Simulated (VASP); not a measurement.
# HfPbO3 (strained cubic perovskite): one PBE single-point calculation in two programs

```
Pb Hf O
1.0
     4.13200    0.04132    0.00000
     0.04132    4.13200    0.00000
     0.00000    0.00000    4.13200
Pb Hf O
1 1 3
Direct
  0.00000 0.00000 0.00000
  0.50000 0.50000 0.50000
  0.50000 0.50000 0.00000
  0.50000 0.00000 0.50000
  0.00000 0.50000 0.50000
```

The two codes use different PAW datasets and cutoffs. VASP's cell holds 42 valence electrons and the unnamed code's 58. The unnamed code's stress includes a Pulay correction; VASP's doesn't.

Cutoffs: 520 eV in VASP, 420 eV in the unnamed code. k meshes: 6×6×6 and 6×6×6.

```json
{"": "gap between bands v and c", "VASP": "2.44 eV", "unnamed code": "2.45 eV"}
{"": "least direct gap", "VASP": "2.47 eV", "unnamed code": "2.45 eV"}
{"": "pressure", "VASP": "2.6 GPa", "unnamed code": "4.2 GPa"}
```

Band v is the last that the valence electrons fill when counted band by band, and c is the next. Levels in eV from the top of v, the unnamed code:

```
point    v−1      v     c   c+1
    Γ  -0.37  -0.33  4.27  4.30
    X  -0.41   0.00  2.46  4.34
    M  -0.93   0.00  4.46  4.48
    R  -0.03  -0.02  5.76  5.85
```

VASP:

| point | v−1 | v | c | c+1 |
| --- | --- | --- | --- | --- |
| Γ | -0.48 | -0.44 | 4.22 | 4.25 |
| X | -0.50 | -0.03 | 2.46 | 4.29 |
| M | -1.02 | 0.00 | 4.44 | 4.46 |
| R | -0.03 | -0.02 | 5.75 | 5.84 |

Run time: the PBE single point behind this (5 atoms in its input) needed 1.7 min on one MPI rank of Intel Xeon Platinum 8488C. The command was `mpirun -np 1 vasp_std`. The host was shared with other jobs.
